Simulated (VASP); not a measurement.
Method: r2SCAN meta-GGA, VASP's PBE PAW potentials (set 64) (plane waves; VASP).

Input for VASP

### INCAR
```
ALGO=Normal
EDIFF=1E-6
EDIFFG=-0.02
ENCUT=500
IBRION=2
ISIF=3
ISMEAR=1
ISPIN=2
LASPH=.TRUE.
LCHARG=.FALSE.
LMAXMIX=4
LMIXTAU=.TRUE.
LORBIT=10
LREAL=.FALSE.
LWAVE=.FALSE.
MAGMOM=2.7
METAGGA=R2SCAN
NELM=100
NSW=40
PREC=Accurate
PSTRESS=300
SIGMA=0.1
SYSTEM=Fe
```

File KPOINTS:
```
Regular mesh
0
Gamma
  19 19 19
```

**POSCAR**
```
Fe
1
   -1.3630255370     1.3630255370     1.3630255370
    1.3630255370    -1.3630255370     1.3630255370
    1.3630255370     1.3630255370    -1.3630255370
Fe
1
Direct
  0.0000000000   1.0000000000   1.0000000000
```

POTCAR, in this order: Fe (PBE.64 set). Program: vasp_std.

Problem. Estimate the energy per atom (σ→0), cell moment, volume per atom, band gap (on the k-mesh).

Solution. 
The energy per atom (σ→0) is -14.201 eV/atom, the cell moment comes out as 2.25 μB and the band gap (on the k-mesh) comes out as none (metal, semimetal or under 0.01 eV). The volume per atom is 10.11 Å³/atom.

OSZICAR:
```
...
       N       E                     dE             d eps       ncg     rms          rms(c)
DAV:   1    -0.142023457353E+02   -0.70374E-02   -0.17682E-02  8256   0.245E+00    0.302E-01
DAV:   2    -0.142015574855E+02    0.78825E-03   -0.68332E-03  8552   0.132E+00    0.290E-01
DAV:   3    -0.142015733015E+02   -0.15816E-04   -0.32425E-04  8722   0.291E-01    0.100E-01
DAV:   4    -0.142015624435E+02    0.10858E-04   -0.14252E-05  8260   0.638E-02    0.224E-02
DAV:   5    -0.142015565997E+02    0.58437E-05   -0.14056E-05  8258   0.465E-02    0.502E-03
DAV:   6    -0.142015569557E+02   -0.35596E-06   -0.72252E-07  5828   0.109E-02
   3 F= -.12309389E+02 E0= -.12309314E+02  d E =-.550291E-04  mag=     2.2465
```

The compound is Fe in the bcc structure. This run relaxes it, ferromagnetic, under an external pressure of 30 GPa, where real iron is hcp, so the results are for a metastable phase. Symmetry was kept, so distortions that lower it aren't found.
